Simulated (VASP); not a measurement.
All values below come from PBE GGA, VASP's PBE PAW potentials (set 64) (plane waves; VASP).

VASP ran on this input.

### INCAR
```
SYSTEM = CdF2(111) slab
PREC = Normal; ENCUT = 450; LREAL = .FALSE.
LASPH = .TRUE.
EDIFF = 1E-6; NELM = 100; NELMIN = 4
ALGO = Normal; LMAXMIX = 4
ISMEAR = 0; SIGMA = 0.05
GGA = PE
LWAVE = .FALSE.; LCHARG = .FALSE.; LORBIT = 11
LVHAR = .TRUE.
DIPOL = 0.5 0.5 0.5
LDIPOL = .TRUE.; IDIPOL = 3
```

### KPOINTS
```
Automatic mesh
0
Gamma
  6 6 1
0 0 0
```

File POSCAR:
```
CdF2(111) slab
1.0
  3.8811511408   0.0000000000   0.0000000000
 -1.9405755704   3.3611746513   0.0000000000
  0.0000000000   0.0000000000  24.7817255818
F Cd
6 3
Direct
  0.6666670000   0.3333330000   0.3395261908
  0.3333330000   0.6666670000   0.4681585500
  0.0000000000   0.0000000000   0.4039639735
  0.0000000000   0.0000000000   0.5960360265
  0.6666670000   0.3333330000   0.5318414500
  0.3333330000   0.6666670000   0.6604738092
  0.3333330000   0.6666670000   0.3720667082
  0.0000000000   0.0000000000   0.5000000000
  0.6666670000   0.3333330000   0.6279332918
```

POTCAR, in this order: F Cd (PBE.64 set). Program: vasp_std. Read from the step before: WAVECAR.

Output

OUTCAR:
```
 ion  position               nearest neighbor table
   1  0.667  0.333  0.340-   7 2.38   7 2.38   7 2.38
   2  0.333  0.667  0.468-   8 2.38   8 2.38   8 2.38   7 2.38
   3  0.000  0.000  0.404-   7 2.38   7 2.38   7 2.38   8 2.38
   4  0.000  0.000  0.596-   9 2.38   9 2.38   9 2.38   8 2.38
   5  0.667  0.333  0.532-   8 2.38   8 2.38   8 2.38   9 2.38
   6  0.333  0.667  0.660-   9 2.38   9 2.38   9 2.38
   7  0.333  0.667  0.372-   3 2.38   3 2.38   3 2.38   2 2.38   1 2.38   1 2.38   1 2.38
   8  0.000  0.000  0.500-   2 2.38   5 2.38   2 2.38   5 2.38   5 2.38   2 2.38   4 2.38   3 2.38
  LATTYP: Found a hexagonal cell.
 ALAT       =     3.8811511408
 C/A-ratio  =     6.3851482931
 Subroutine PRICEL returns:
 Original cell was already a primitive cell.
 Subroutine GETGRP returns: Found 12 space group operations
The static configuration has the point symmetry D_3d.
The dynamic configuration has the point symmetry D_3d.
 Subroutine INISYM returns: Found 12 space group operations
 Subroutine IBZKPT returns following result:
 Found      7 irreducible k-points:

 Following reciprocal coordinates:
            Coordinates               Weight
  0.000000  0.000000  0.000000      1.000000
  0.166667 -0.000000  0.000000      6.000000
...
```

OSZICAR:
```
       N       E                     dE             d eps       ncg     rms          rms(c)
DAV:   1    -0.322271646475E+02   -0.32227E+02   -0.33568E-05   874   0.110E-01    0.941E-03
DAV:   2    -0.322271626177E+02    0.20298E-05   -0.16156E-05   732   0.432E-02    0.633E-03
DAV:   3    -0.322271621828E+02    0.43494E-06   -0.39048E-06   580   0.168E-02    0.535E-03
DAV:   4    -0.322271620047E+02    0.17813E-06   -0.80433E-07   400   0.777E-03
   1 F= -.32227162E+02 E0= -.32227162E+02  d E =-.526808E-17
```

**OUTCAR**
```
------------------------ aborting loop because EDIFF is reached ----------------------------------------
  FORCE on cell =-STRESS in cart. coord.  units (eV):
  Direction    XX          YY          ZZ          XY          YZ          ZX
  --------------------------------------------------------------------------------------
  Total       -5.1891853     -5.1891828     -1.9113880     -0.0000000      0.0000000     -0.0000000
  in kB      -25.7173719    -25.7173592     -9.4727539     -0.0000000      0.0000000     -0.0000000
  external PRESSURE =     -20.3024950 kB  Pullay stress =       0.0000000 kB
  volume of cell :      323.28
      direct lattice vectors                 reciprocal lattice vectors
     3.881151141  0.000000000  0.000000000     0.257655516  0.148757518  0.000000000
    -1.940575570  3.361174651  0.000000000     0.000000000  0.297515037  0.000000000
     0.000000000  0.000000000 24.781725582     0.000000000  0.000000000  0.040352315
 POSITION                                       TOTAL-FORCE (eV/Angst)
 -----------------------------------------------------------------------------------
      1.94058      1.12039      8.41404         0.000000      0.000000      0.000887
     -0.00000      2.24078     11.60178         0.000000     -0.000000     -0.018328
      0.00000      0.00000     10.01092         0.000000     -0.000000     -0.010788
      0.00000      0.00000     14.77080        -0.000000      0.000000      0.010788
      1.94058      1.12039     13.17995         0.000000      0.000000      0.018328
     -0.00000      2.24078     16.36768        -0.000000     -0.000000     -0.000887
     -0.00000      2.24078      9.22046        -0.000000     -0.000000     -0.020820
      0.00000      0.00000     12.39086        -0.000000      0.000000      0.000000
      1.94058      1.12039     15.56127        -0.000000      0.000000      0.020820
 -----------------------------------------------------------------------------------
    total drift:                                0.000000      0.000000      0.000000
  FREE ENERGIE OF THE ION-ELECTRON SYSTEM (eV)
  ---------------------------------------------------
  free  energy   TOTEN  =       -32.2271620047 eV

  energy  without entropy=      -32.2271620047  energy(sigma->0) =      -32.22716200

 total charge

# of ion       s       p       d       tot
------------------------------------------
    1        1.750   4.307   0.000   6.058
    2        1.753   4.335   0.000   6.087
    3        1.753   4.331   0.000   6.084
    4        1.753   4.331   0.000   6.084
    5        1.753   4.335   0.000   6.087
    6        1.750   4.307   0.000   6.058
    7        0.224   0.163   9.664  10.051
    8        0.222   0.176   9.678  10.076
    9        0.224   0.163   9.664  10.051
--------------------------------------------------
tot         11.183  26.447  29.006  66.636
```
(Selected blocks of OUTCAR.)

At this cut-off the stress carries a Pulay error, which pulls relaxed volumes low.

The cell is a thin slab with vacuum, built from CdF2 (fluorite): (111) face.
